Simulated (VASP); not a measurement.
Method: PBEsol GGA, VASP's PBE PAW potentials (set 64) (plane waves; VASP).

A VASP calculation is set up with these files.

File POSCAR:
```
TiNi
4.8184580
  0.0000000000   0.9985320056  -0.0541667725
  0.8240830073   0.0000000000   0.0000000000
  0.0000000000  -0.1918998022  -0.5637904179
Ti Ni
2 2
Cartesian
  0.2060207518   0.6424185013  -0.2447726599
  0.6180622555   0.1642137021  -0.3731845304
  0.2060207518   0.1540138834  -0.0535132869
  0.6180622555   0.6526183200  -0.5644439035
```

INCAR:
```
! general
SYSTEM  = TiNi
PREC    = Accurate
ENCUT   = 400   ! plane-wave cut-off (eV)
LREAL   = .False.   ! projection in real space or not
LASPH   = .True.   ! aspherical one-centre terms

! electronic loop
EDIFF   = 1E-7   ! SCF stop (eV)
NELM    = 100
ALGO    = Normal   ! blocked Davidson
LMAXMIX = 4   ! l cut-off of mixed one-centre charges

! smearing
ISMEAR  = -5

! functional
GGA     = PS   ! PBEsol

! ions
ISIF    = 2   ! forces and stress, cell fixed

! output
LWAVE   = .False.
LCHARG  = .True.
LORBIT  = 11   ! lm-projected
NEDOS   = 601

! other
LEFG    = .True.
```

### KPOINTS
```
Regular mesh
0
gamma
 8 9 12
0 0 0
```

POTCAR, in this order: Ti_sv Ni (PBE.64 set). Program: vasp_std.

### Question
Estimate the energy per atom (σ→0), band gap (on the k-mesh).

### Answer

```
Quantity                                                     Value
------------------------  ----------------------------------------
energy per atom (σ→0)                               -7.645 eV/atom
band gap (on the k-mesh)  none (metal, semimetal or under 0.01 eV)
```

OSZICAR:
```
...
DAV:  13    -0.305807204894E+02    0.35542E-03   -0.15807E-03 19348   0.373E-01    0.269E-02
DAV:  14    -0.305807238096E+02   -0.33202E-05   -0.15813E-04 19530   0.931E-02    0.229E-02
DAV:  15    -0.305807191485E+02    0.46611E-05   -0.83945E-06 17678   0.351E-02    0.707E-03
DAV:  16    -0.305807188546E+02    0.29396E-06   -0.74582E-07 18474   0.761E-03    0.220E-03
DAV:  17    -0.305807186153E+02    0.23928E-06   -0.16812E-07  9394   0.388E-03    0.104E-03
DAV:  18    -0.305807183478E+02    0.26747E-06   -0.47406E-08  7536   0.252E-03    0.330E-04
DAV:  19    -0.305807183100E+02    0.37811E-07   -0.31773E-08  7430   0.175E-03
   1 F= -.30580718E+02 E0= -.30580718E+02  d E =0.000000E+00
```

The compound is TiNi in the sg11 structure. It was relaxed first. The run is not spin-polarised, so no magnetic state was tried.
